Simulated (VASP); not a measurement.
InAs (zinc blende):

```
CELL_PARAMETERS angstrom
      0.00000     3.03000     3.03000
      3.03000     0.00000     3.03000
      3.03000     3.03000     0.00000
ATOMIC_POSITIONS crystal
  In 0.00000 0.00000 0.00000
  As 0.25000 0.25000 0.25000
```

The lowest empty band near Γ, direction [110], from mBJ (TB09) with spin-orbit coupling in VASP (PAW); its two spin partners are averaged. The gap over the points computed is 0.58 eV, and the next band on that side lies 3.38 eV away at the edge.

Settings: 400 eV cut-off, 9×9×9 Γ-centred mesh, Gaussian smearing of 0.050 eV, potentials In_d As.

```tsv
distance from the edge in k (1/Å)	distance in energy (meV)
0.006	3.0
0.012	11.8
0.018	26.0
0.025	48.3
0.035	88.8
0.050	162.3
0.070	273.4
```

Q: Fit E(1 + αE) = ħ²k²/2m* (ħ²/2m0 = 3.810 eV Å²) and predict the row at 0.095 1/Å.

A: Least squares on the energies gives the electron mass m* = 0.045 m0 and α = 1.89 per eV, and so 424.1 meV. The run gave 420.3 meV, -3.8 meV from the fit. So light an electron mass at Γ scales with the gap, and carries this level's error in it.

Left out are points under 3 meV from the edge, since the levels carry 0.1 meV, and points farther than half the way to the next band.

The compound is InAs in the zinc blende structure. The cell was not relaxed at this level.
